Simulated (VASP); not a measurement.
A convergence study with VASP on Na$_{2}$S (antifluorite): one setting is varied, all else stays as given below, so the limit is that of these other settings.

```
CELL_PARAMETERS angstrom
      0.00000     3.27000     3.27000
      3.27000     0.00000     3.27000
      3.27000     3.27000     0.00000
ATOMIC_POSITIONS crystal
  Na 0.25000 0.25000 0.25000
  Na 0.75000 0.75000 0.75000
  S  0.00000 0.00000 0.00000
```

All values below come from PBE GGA, VASP's PBE PAW potentials (set 64) (plane waves; VASP). The tightest run used: 600 eV cut-off, 5×5×5 Γ-centred mesh, Gaussian smearing of 0.010 eV, potentials Na_pv S. The Γ modes are from DFPT without LO–TO splitting, so the longitudinal optical mode, which lies higher, is not among them.

**Question.** The settings run are ENCUT = 200; ENCUT = 300; ENCUT = 400; ENCUT = 500; ENCUT = 600. From which on does the highest Γ mode stay within 1 cm⁻¹ of the tightest run?

**Answer.** From ENCUT = 300 on: it is off by 0.3 there and by no more than 1 in any finer run, while ENCUT = 200 is off by 5.5.
| setting | highest Γ mode (cm⁻¹) | plane waves | difference judged (cm⁻¹) |
|---|---|---|---|
| ENCUT = 200 | 208.5 | 459 | 5.5 |
| ENCUT = 300 | 202.6 | 869 | 0.3 |
| ENCUT = 400 | 202.8 | 1295 | 0.1 |
| ENCUT = 500 | 202.8 | 1807 | 0.2 |
| ENCUT = 600 | 203.0 | 2351 | 0.0 |

Left out are rungs that failed or repeat a setting and relaxations that didn't move; long series are thinned to 24 rows.

The compound is Na2S in the antifluorite structure. The cell was not relaxed at this level.
